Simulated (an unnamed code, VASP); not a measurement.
# Ga (ladder Ga chain) in two plane-wave programs

One calculation is typed for both programs; each brings its own data sets. How far apart do they land? The structure shown is the start of the unnamed-code relaxation below; VASP solves that cell, so the two are compared at the walk's first step.

Program: the unnamed code. Level of theory: plane waves, with VASP 6.6.1 beside it; PBE and RPBE. Results are calculated unless marked as measured.

**1. Starting point**

The cell holds 2 atoms: 2 Ga. Cell: a = 9.000 Å, b = 7.500 Å, c = 2.388 Å, α = 90.0°, β = 90.0°, γ = 90.0°. Vacuum lies along a and b. The structure's axis is c.

**2. The unnamed code: relaxation, PBE**

The unnamed code runs on its default PAW (the set named soft_2) files.

The two programs are compared at the cell with which this relaxation starts, whose forces are those of its first step.

File input.yaml:

```yaml
crystal:
  lattice:
    - [9.0, 0.0, 0.0]
    - [0.0, 7.5, 0.0]
    - [0.0, 0.0, 2.38754]
  atoms:
    - { symbol: Ga, position: [0.386675556, 0.5, 0.0] }
    - { symbol: Ga, position: [0.613324444, 0.5, 0.5] }
kpoints:
  mp_grid: { grid: [1, 1, 34] }
scf:
  occupations: { method: fermi_dirac, width: 0.05 }
hamiltonian:
  xc: pbe
relax:
  cell: { fix: [a, b, alpha, beta, gamma] }
  max_steps: 60
```

Command:

```sh
$ dft run input.yaml --threads 4 --pin off --max-ram 8192MiB --backend cpu --events-out ev --progress --plain --runs-dir out
```

Numbers of over 12 decimals in the logs are rounded to 6 here.

Output:

```text
Engine: dft, x86_64-unknown-linux-gnu
Pseudopotentials: kind: paw
Pseudopotential: Ga, paw, valence charge 13, recommended cutoff 420 eV (normal), Ga.paw
Functional definition: PBE
  parameter kappa = 0.804
  parameter beta = 0.066725
  exchange = pbe_x(kappa = kappa, mu = beta*pi^2/3)
  correlation = pbe_c(beta = beta)
Crystal: 2 atoms, lattice volume = 161.159 Å³
Basis set: ecut = 420 eV, 3097 PW (Γ), exchange–correlation on 128×108×32 points (8 copies of the dense FFT grid, shifted against one another)
Bands: 17, of which v1, the nominal top of the filled ones, is band 13 counted from 1 (12 counted from 0)
Symmetry: 8 space group operations
Space group: Pmma (ITA 51), of the structure as read, at distance tolerance 5.4e-5 Å
k-points: 18 of 34
Non-local potential: Ga, projectors of the file, l = 0: 2, l = 1: 2, l = 2: 3, l = 3: 1
PAW form: soft (Blöchl's): semilocal exchange-correlation on the pseudo side does not see the compensation charge
PAW one-centre angular grid: Ga, 590 points (default); XC on 64 Gauss nodes
Initial density: superposition of atomic densities (neutral atoms: chi_scale 0, normalization atom), corrected by the library's trained network
Initial wavefunctions: pseudopotential atomic-orbital guess
Functional: x = pbe(κ = 0.804, μ = 0.219515), c = pbe(β = 0.066725)
SCF iter   1: F=—  HF=-7564.166843 eV  |F-HF|=—  |Δ(HF+E_count)|=         —  Δρ=2.17e-3  dr2=1.16e-2  ethr=1.77e-3  ⟨swp⟩=6.3  Hψ=1538  notcnv=0
preconditioner: auto → LDOS  [insulator: Δε(μ)=0.270 eV  Ē_g=15.951 eV  σ=0.050 eV  W_gap=0.87  n_scr=20 (ndim 8)  ℏωp=14.9 eV  f_vac=0.639  D(μ)=0.55/eV (n_scr^D=2)  ε∞_Penn≈1.9  β→1.0]
SCF iter   2: F=—  HF=-7564.167316 eV  |F-HF|=—  |Δ(HF+E_count)|=   4.73e-4  Δρ=6.65e-4  dr2=1.07e-3  ethr=4.44e-5  ⟨swp⟩=2.7  Hψ=765  notcnv=0  defer=1
SCF iter   3: F=—  HF=-7564.167621 eV  |F-HF|=—  |Δ(HF+E_count)|=   3.05e-4  Δρ=4.43e-4  dr2=4.52e-4  ethr=4.12e-6  ⟨swp⟩=2.0  Hψ=607  notcnv=0  defer=1
SCF iter   4: F=—  HF=-7564.167488 eV  |F-HF|=—  |Δ(HF+E_count)|=   1.33e-4  Δρ=1.40e-4  dr2=7.96e-5  ethr=1.74e-6  ⟨swp⟩=2.0  Hψ=582  notcnv=0  defer=1
SCF iter   5: F=—  HF=-7564.167468 eV  |F-HF|=—  |Δ(HF+E_count)|=   1.95e-5  Δρ=5.30e-5  dr2=4.64e-6  ethr=3.06e-7  ⟨swp⟩=2.0  Hψ=562  notcnv=0  defer=1
SCF iter   6: F=—  HF=-7564.167466 eV  |F-HF|=—  |Δ(HF+E_count)|=   1.91e-6  Δρ=8.50e-6  dr2=1.45e-7  ethr=1.79e-8  ⟨swp⟩=2.0  Hψ=539  notcnv=0  defer=1
SCF iter   7: F=-7564.167466 eV  HF=-7564.167466 eV  |F-HF|=9.91e-11  |Δ(HF+E_count)|=   6.21e-8  Δρ=7.55e-7  dr2=1.28e-9  ethr=3.85e-10  ⟨swp⟩=5.0  Hψ=1188  notcnv=0
SCF 1 converged in 7 iterations: F = -7564.167466 eV  dr2 = 1.28e-9
  greatest PAW one-centre occupation: 0.995 electrons in one spin orbital (limit 2), on the Ga atom at site 1 (counted from 0), in its partial waves of l = 2
relax step   1: F+E_penalty+E_count = -7564.16746650 eV  Δ(F+E_penalty+E_count) = +0.000e0 eV  max|allowed force component| = 2.722e0 eV/Å  Δτ_max = 0.0000 Å  P = +2.861 GPa  Ω = 161.159 Å³  fix = [a, b, alpha, beta, gamma]  reactions: a +5.255, b +0.204 GPa  (7 SCF iters, dr2 threshold 1.00e-7 eV, accepted)
[...]
relax step   3: F+E_penalty+E_count = -7564.63147680 eV  Δ(F+E_penalty+E_count) = -1.360e-1 eV  max|allowed force component| = 5.604e-1 eV/Å  Δτ_max = 0.0634 Å  P = +0.811 GPa  Ω = 165.248 Å³  energy of the carried Pulay correction = -3.143e-4 eV  fix = [a, b, alpha, beta, gamma]  reactions: a +0.922, b +0.225 GPa  (6 SCF iters, dr2 threshold 2.00e-7 eV, accepted)
[...]
relax step   4: F+E_penalty+E_count = -7564.67877747 eV  Δ(F+E_penalty+E_count) = -4.730e-2 eV  max|allowed force component| = 2.697e-2 eV/Å  Δτ_max = 0.0616 Å  P = -0.001 GPa  Ω = 168.702 Å³  energy of the carried Pulay correction = -5.738e-4 eV  fix = [a, b, alpha, beta, gamma]  reactions: a -0.338, b +0.230 GPa  (7 SCF iters, dr2 threshold 2.00e-7 eV, accepted)
[...]
relax step   5: F+E_penalty+E_count = -7564.67899378 eV  Δ(F+E_penalty+E_count) = -2.163e-4 eV  max|allowed force component| = 7.856e-3 eV/Å  Δτ_max = 0.0035 Å  P = -0.038 GPa  Ω = 168.951 Å³  energy of the carried Pulay correction = -5.923e-4 eV  fix = [a, b, alpha, beta, gamma]  reactions: a -0.386, b +0.230 GPa  (5 SCF iters, dr2 threshold 4.55e-8 eV, accepted)
[...]
relax step   6: F+E_penalty+E_count = -7564.67938332 eV  Δ(F+E_penalty+E_count) = -3.895e-4 eV  max|allowed force component| = 7.660e-3 eV/Å  Δτ_max = 0.0000 Å  P = -0.041 GPa  Ω = 168.951 Å³  fix = [a, b, alpha, beta, gamma]  reactions: a -0.388, b +0.228 GPa  stress off target by 3.83e-2 GPa on what of the cell is left free  SCF on the basis re-selected at this cell (its energy is not comparable with the rows above)  (9 SCF iters)
basis re-selected at this cell: Δ(F+E_penalty+E_count) = -3.895e-4 eV, ΔP = -0.003 GPa vs the last step (what re-selecting the basis moved, of the pressure what is left beyond the Pulay correction that the steps carried, after the strain that the cell walked since its last selection, with what the two solves' SCF thresholds leave and, on support functions, any second-order correction that the steps lacked; it is no measure of the basis error at this ecutwfc). The dense FFT grid was sized anew with the basis: this SCF ran on 64×54×18 points, the steps before it on 64×54×16, so part of this shift can come from that change (see relax.cell in the input reference). [rest of the remark cut]
SCF converged after 9 iterations
Free energy (F): -7564.679383 eV
Harris-Foulkes:  -7564.679383 eV  (|F-HF|=6.37e-12)
Internal energy: -7564.668857 eV  (E = F + TS)
E sigma→0 (E₀):  -7564.674120 eV
Entropy (-TS):   -0.010527 eV (-5.263 meV/atom)
Fermi energy:    -1.139976 eV
--- Per-component energies (eV) ---
  E_band       = -348.684770
  E_kinetic    = 227.680168
  E_local      = -7749.430822  (includes V_loc(G=0)·N_el)
  E_nonlocal   = 842.704138
  E_hartree    = 3625.927100
  E_xc         = -137.039328
  E_vxc        = -113.685236  (∫ρ·V_xc dr)
  E_paw        = -3969.022427  (= ΣΔE_a)
  E_vpaw       = -807.807013  (= ΣTr[D̂ρ^β])
  E_aug_tail   = -0.000223  (compensation charges beyond the density's cutoff)
  E_ewald      = -405.487463
  E_smearing   = -0.010527  (= −TS)
  E_closure    = -0.000000  (closes the sum)
  Σ components = -7564.679383   (vs F -7564.679383, Δ=0.00e0)
--- Forces (eV/Å), atoms counted from 1 ---
  atom   1  Ga    -0.00766035     0.00000000     0.00000000
  atom   2  Ga     0.00766035     0.00000000     0.00000000
  max |Σ_I F_I| component: 8.67e-19 eV/Å
--- Stress (GPa, compression-positive) ---
       -0.388069       0.000000       0.000000
        0.000000       0.227793       0.000000
        0.000000       0.000000       0.038284
  P = ⅓ Tr σ = -0.0407 GPa (-0.407 kbar)
--- Relaxed structure (5 steps of the walk, 5 accepted, 1 SCFs on fresh bases) ---
  F+E_penalty+E_count = -7564.67938332 eV   max|allowed force component| = 7.660e-3 eV/Å   (the final SCF, on the basis selected at the relaxed cell)
  cell:  # Å, volume = 168.9512 Å³
    - [9.0, 0.0, 0.0]
    - [0.0, 7.5, 0.0]
    - [0.0, 0.0, 2.502980]
  atoms:
    - { symbol: Ga, position: [0.363432, 0.5, 0.0] }
    - { symbol: Ga, position: [0.636568, 0.5, 0.5] }
```

Run time: 16 s. Hardware: 4 threads of AMD EPYC 7R43 (Zen 3), shared host.

In the SCF lines HF is the Harris–Foulkes energy and dr2 the Hartree energy of the density residual, in eV; the loop may stop once dr2 is under the threshold and the program's other checks hold. Hψ counts applications of the Hamiltonian.

**3. VASP: single point, PBE, start cell, pair 1**

The same cell, functional, mesh and smearing now go to VASP, with its own data sets.

Lines of VASP's logs that name or quote its potential files are left out.

File INCAR:

```
SYSTEM = Ga
PREC = Accurate
ENCUT = 400
EDIFF = 1E-06
NELM = 120
ISMEAR = -1
SIGMA = 0.05
LREAL = .FALSE.
ALGO = Normal
GGA = PE
NBANDS = 19
LORBIT = 11
LWAVE = .FALSE.
LCHARG = .FALSE.
ISIF = 2
LASPH = .TRUE.
GGA_COMPAT = .FALSE.
KPAR = 2
```

File POSCAR:

```
Ga
1.0
    9.0000000000      0.0000000000      0.0000000000
    0.0000000000      7.5000000000      0.0000000000
    0.0000000000      0.0000000000      2.3875400000
Ga
2
Direct
    0.3866755556      0.5000000000      0.0000000000
    0.6133244444      0.5000000000      0.5000000000
```

File KPOINTS:

```
Automatic mesh
0
Gamma
1 1 34
0 0 0
```

PAW data sets: Ga_d (PBE family, release 64).

Command:

```sh
$ mpirun -np 2 vasp_std
```

Output:

```text
[banner, memory and clock lines left out]
running    2 mpi-ranks, on    1 nodes
 distrk:  each k-point on    1 cores,    2 groups
 distr:  one band on    1 cores,    1 groups

 POSCAR found type information on POSCAR Ga
 POSCAR found :  1 types and       2 ions
 LDA part: xc-table for (Slater+PW92), standard interpolation
 POSCAR, INCAR and KPOINTS ok, starting setup
 FFT: planning ... GRIDC
 FFT: planning ... GRID_SOFT
 FFT: planning ... GRID
 WAVECAR not read
 entering main loop
       N       E                     dE             d eps       ncg     rms          rms(c)
DAV:   1     0.122603860407E+03    0.12260E+03   -0.11681E+04   740   0.125E+03
DAV:   2     0.644115688535E+01   -0.11616E+03   -0.11330E+03   742   0.275E+02
DAV:   3    -0.395948370229E+01   -0.10401E+02   -0.10354E+02   817   0.908E+01
DAV:   4    -0.422508129223E+01   -0.26560E+00   -0.26544E+00   817   0.158E+01
DAV:   5    -0.423354759666E+01   -0.84663E-02   -0.84658E-02   884   0.270E+00    0.239E+00
DAV:   6    -0.402319991850E+01    0.21035E+00   -0.19414E-01   773   0.476E+00    0.129E+00
DAV:   7    -0.392838966282E+01    0.94810E-01   -0.29036E-01   762   0.412E+00    0.263E-01
DAV:   8    -0.392587929654E+01    0.25104E-02   -0.41150E-02   720   0.201E+00    0.111E-01
DAV:   9    -0.392560858092E+01    0.27072E-03   -0.54192E-03   773   0.869E-01    0.792E-02
DAV:  10    -0.392688121046E+01   -0.12726E-02   -0.11940E-03   730   0.470E-01    0.336E-02
DAV:  11    -0.392735156545E+01   -0.47035E-03   -0.56032E-04   720   0.278E-01    0.171E-02
DAV:  12    -0.392752641265E+01   -0.17485E-03   -0.99831E-05   855   0.636E-02    0.756E-03
DAV:  13    -0.392753206701E+01   -0.56544E-05   -0.20851E-05   756   0.328E-02    0.327E-03
DAV:  14    -0.392755246951E+01   -0.20403E-04   -0.65007E-06   555   0.162E-02    0.151E-03
DAV:  15    -0.392755364418E+01   -0.11747E-05   -0.98022E-07   590   0.727E-03    0.429E-04
DAV:  16    -0.392755382106E+01   -0.17688E-06   -0.17771E-07   488   0.286E-03
   1 F= -.39275538E+01 E0= -.39246397E+01  d E =-.582821E-02
```

From OUTCAR (step 3):

```text
ion  position               nearest neighbor table
   1  0.387  0.500  0.000-   2 2.36   2 2.36
   2  0.613  0.500  0.500-   1 2.36   1 2.36

  LATTYP: Found a simple orthorhombic cell.
 ALAT       =     2.3875400000
 B/A-ratio  =     3.1413086273
 C/A-ratio  =     3.7695703527

 Subroutine GETGRP returns: Found  8 space group operations
 (whereof  4 operations were pure point group operations)

The static configuration has the point symmetry C_2v.
 The point group associated with its full space group is D_2h.

 Found     18 irreducible k-points:

   k-points           NKPTS =     18   k-points in BZ     NKDIM =     18   number of bands    NBANDS=     19

   dimension x,y,z NGX =    60 NGY =   50 NGZ =   16
   dimension x,y,z NGXF=   120 NGYF=  100 NGZF=   32

   ENCUT  =  400.0 eV  29.40 Ry    5.42 a.u.  14.68 12.23  3.89*2*pi/ulx,y,z

   NELECT =      26.0000    total number of electrons

 k-points in reciprocal lattice and weights: Automatic mesh
   0.00000000  0.00000000  0.00000000       0.029
   0.00000000  0.00000000  0.02941176       0.059
   0.00000000  0.00000000  0.05882353       0.059
   0.00000000  0.00000000  0.08823529       0.059
   0.00000000  0.00000000  0.11764706       0.059
   0.00000000  0.00000000  0.14705882       0.059
   0.00000000  0.00000000  0.17647059       0.059
   0.00000000  0.00000000  0.20588235       0.059
   0.00000000  0.00000000  0.23529412       0.059
[...]
0.00000000  0.00000000  0.47058824       0.059
   0.00000000  0.00000000  0.50000000       0.029

 average (electrostatic) potential at core
       1 -72.7452       2 -72.7452

 E-fermi :  -2.0720

 k-point     1 :       0.0000    0.0000    0.0000
  band No.  band energies     occupation
    ...
     10     -16.7270      2.00000
     11     -12.3698      2.00000
     12      -7.6528      2.00000
     13      -3.9725      2.00000
     14      -3.1919      2.00000
     15      -0.4869      0.00000
     16       1.0926      0.00000
     17       2.3963      0.00000
     18       2.6563      0.00000
     19       3.4295      0.00000

 k-point     2 :       0.0000    0.0000    0.0294
  band No.  band energies     occupation
    ...
     10     -16.7317      2.00000
     11     -12.3477      2.00000
     12      -7.6319      2.00000
     13      -3.9468      2.00000
     14      -3.1650      2.00000
     15      -0.4624      0.00000
     16       1.1150      0.00000
     17       2.4195      0.00000
     18       2.6773      0.00000
     19       3.4520      0.00000

 k-point     3 :       0.0000    0.0000    0.0588
  band No.  band energies     occupation
    ...
     10     -16.7457      2.00000
     11     -12.2814      2.00000
     12      -7.5691      2.00000
     13      -3.8698      2.00000
     14      -3.0846      2.00000
     15      -0.3890      0.00000
     16       1.1819      0.00000
     17       2.4889      0.00000
     18       2.7401      0.00000
     19       3.5195      0.00000

  Total        5.2424065      0.0953678      3.1278276      0.0000000      0.0000000      0.0000000
  in kB       52.1178928      0.9481078     31.0956017      0.0000000      0.0000000      0.0000000
  external PRESSURE =      28.0538674 kB  Pullay stress =       0.0000000 kB

  energy-cutoff  :      400.00
  volume of cell :      161.16
      direct lattice vectors                 reciprocal lattice vectors
     9.000000000  0.000000000  0.000000000     0.111111111  0.000000000  0.000000000
     0.000000000  7.500000000  0.000000000     0.000000000  0.133333333  0.000000000
     0.000000000  0.000000000  2.387540000     0.000000000  0.000000000  0.418841150

 POSITION                                       TOTAL-FORCE (eV/Angst)
 -----------------------------------------------------------------------------------
      3.48008      3.75000      0.00000        -2.753606      0.000000      0.000000
      5.51992      3.75000      1.19377         2.753606      0.000000      0.000000
 -----------------------------------------------------------------------------------
    total drift:                               -0.000000      0.000000     -0.000000

  FREE ENERGIE OF THE ION-ELECTRON SYSTEM (eV)
  ---------------------------------------------------
  free  energy   TOTEN  =        -3.9275538211 eV

  energy  without entropy=       -3.9217256126  energy(sigma->0) =       -3.92463972

 total charge
# of ion       s       p       d       tot
------------------------------------------
    1        0.999   0.787   9.966  11.751
    2        0.999   0.787   9.966  11.751
--------------------------------------------------
tot          1.998   1.573  19.931  23.503

[... 3 further parts left out ...]
```

**4. Comparison**

Known differences besides the potentials themselves: the cutoff is 420 eV in the unnamed code and 400 eV in VASP. Total energies have different zeros and are not compared.

Forces (eV/Å; atoms numbered as in POSCAR):

| atom | unnamed code x, y, z | VASP x, y, z |
| --- | --- | --- |
| Ga1 | -2.722, 0.000, 0.000 | -2.754, 0.000, 0.000 |
| Ga2 | 2.722, 0.000, 0.000 | 2.754, 0.000, 0.000 |

The forces differ by 18 meV/Å r.m.s., which is 1.2 % of the r.m.s. force of 1.590 eV/Å (both taken over all components).

**5. The unnamed code: relaxation, PBE**

The two programs are compared at the cell with which this relaxation starts, whose forces are those of its first step.

The structure compared here is the start of the unnamed-code relaxation; VASP solves that cell, so the two are compared at the walk's first step.

input.yaml, the sections that differ from step 2:

```yaml
crystal:
  lattice:
    - [9.0, 0.0, 0.0]
    - [0.0, 7.5, 0.0]
    - [0.0, 0.0, 2.38754]
  atoms:
    - { symbol: Ga, position: [0.386675556, 0.5, 0.0], spin: 0.5 }
    - { symbol: Ga, position: [0.613324444, 0.5, 0.5], spin: 0.5 }
magnetization:
  spin_polarized: true
# kpoints, scf, hamiltonian, relax: as in step 2
```

Command:

```sh
$ dft run input.yaml --threads 4 --pin off --max-ram 8192MiB --backend cpu --events-out ev --progress --plain --runs-dir out
```

Output:

```text
[...]
Crystal: 2 atoms, lattice volume = 161.159 Å³
Basis set: ecut = 420 eV, 3097 PW (Γ), exchange–correlation on 128×108×32 points (8 copies of the dense FFT grid, shifted against one another)
Bands: 18, of which v1, the nominal top of the filled ones, is band 13 counted from 1 (12 counted from 0)
Symmetry: 8 space group operations
[...]
0.000000       0.227793       0.000000
        0.000000       0.000000       0.038224
  P = ⅓ Tr σ = -0.0407 GPa (-0.407 kbar)
--- Relaxed structure (5 steps of the walk, 5 accepted, 1 SCFs on fresh bases) ---
[...]
cell:  # Å, volume = 168.9514 Å³
    - [9.0, 0.0, 0.0]
    - [0.0, 7.5, 0.0]
    - [0.0, 0.0, 2.502984]
  atoms:
    - { symbol: Ga, position: [0.363432, 0.5, 0.0] }
    - { symbol: Ga, position: [0.636568, 0.5, 0.5] }
[key lines of the parts left out:]
SCF converged after 16 iterations
Magnetization: -0.0000 μB (13.0000 up, 13.0000 down)
Free energy (F): -7564.679383 eV
Fermi energy:    -1.139982 eV
```

Run time: 46 s. Hardware: 4 threads of AMD EPYC 7R43 (Zen 3), shared host.

**6. VASP: single point, PBE, start cell, pair 2**

The same cell, functional, mesh and smearing now go to VASP, with its own data sets.

Changes to INCAR since step 3:

```diff
@@ -4,3 +4,3 @@
 EDIFF = 1E-06
-NELM = 120
+NELM = 200
 ISMEAR = -1
@@ -10,3 +10,5 @@
 GGA = PE
-NBANDS = 19
+NBANDS = 20
+ISPIN = 2
+MAGMOM = -0 -0
 LORBIT = 11
```

POSCAR is that of step 3.

KPOINTS is that of step 3.

Command:

```sh
$ mpirun -np 2 vasp_std
```

Output:

```text
[... set-up lines as in an earlier step ...]
 entering main loop
       N       E                     dE             d eps       ncg     rms          rms(c)
DAV:   1     0.126334007431E+03    0.12633E+03   -0.11586E+04  1564   0.119E+03
DAV:   2     0.691621412135E+01   -0.11942E+03   -0.11642E+03  1600   0.271E+02
DAV:   3    -0.393390267437E+01   -0.10850E+02   -0.10802E+02  1672   0.890E+01
DAV:   4    -0.422357025585E+01   -0.28967E+00   -0.28948E+00  1660   0.154E+01
[...]
DAV:  15    -0.392754896067E+01   -0.12236E-04   -0.42272E-06  1160   0.106E-02    0.239E-03
DAV:  16    -0.392755378464E+01   -0.48240E-05   -0.24710E-06  1196   0.805E-03    0.530E-04
DAV:  17    -0.392755380252E+01   -0.17881E-07   -0.28482E-07  1228   0.339E-03
   1 F= -.39275538E+01 E0= -.39246396E+01  d E =-.582835E-02  mag=    -0.0000
```

Parts of OUTCAR (step 6):

```text
  Total        5.2444311      0.0975317      3.1286213      0.0000000      0.0000000      0.0000000
  in kB       52.1380208      0.9696211     31.1034921      0.0000000      0.0000000      0.0000000
  external PRESSURE =      28.0703780 kB  Pullay stress =       0.0000000 kB

 POSITION                                       TOTAL-FORCE (eV/Angst)
 -----------------------------------------------------------------------------------
      3.48008      3.75000      0.00000        -2.753472      0.000000      0.000000
      5.51992      3.75000      1.19377         2.753472      0.000000      0.000000
 -----------------------------------------------------------------------------------
    total drift:                               -0.000000      0.000000     -0.000000

  FREE ENERGIE OF THE ION-ELECTRON SYSTEM (eV)
  ---------------------------------------------------
  free  energy   TOTEN  =        -3.9275538025 eV

  energy  without entropy=       -3.9217254544  energy(sigma->0) =       -3.92463963

 magnetization (x)
# of ion       s       p       d       tot
------------------------------------------
    1        0.000   0.000   0.000   0.000
    2        0.000   0.000   0.000   0.000
--------------------------------------------------
tot          0.000   0.000   0.000   0.000

[... 1 part as in an earlier step ...]

[... 2 further parts left out ...]
[key lines of the parts left out:]
E-fermi :  -2.0721
```

**7. Differences**

Forces (eV/Å; atoms numbered as in POSCAR):

| atom | unnamed code x, y, z | VASP x, y, z |
| --- | --- | --- |
| Ga1 | -2.722, 0.000, 0.000 | -2.753, 0.000, 0.000 |
| Ga2 | 2.722, 0.000, 0.000 | 2.753, 0.000, 0.000 |

The forces differ by 18 meV/Å r.m.s., which is 1.1 % of the r.m.s. force of 1.590 eV/Å (both taken over all components). Moments aren't recorded for both runs of this pair, so they may hold unlike magnetic states.

[end of part 1 of 2]

[Lines on the potential files, build, host, timing and source positions are cut from VASP's logs without a mark.]

[Logs are printed without paths, hosts, clocks, repeated set-up lines and the standing remarks that a program may print on its own settings, such as how far it seeks lower states.]

[Hosts, paths, dates, database ids (printed as entryN), source tags and the programs' standing remarks are cut or masked in the printed files.]

[VASP runs that did not converge can be left out without a line of their own.]
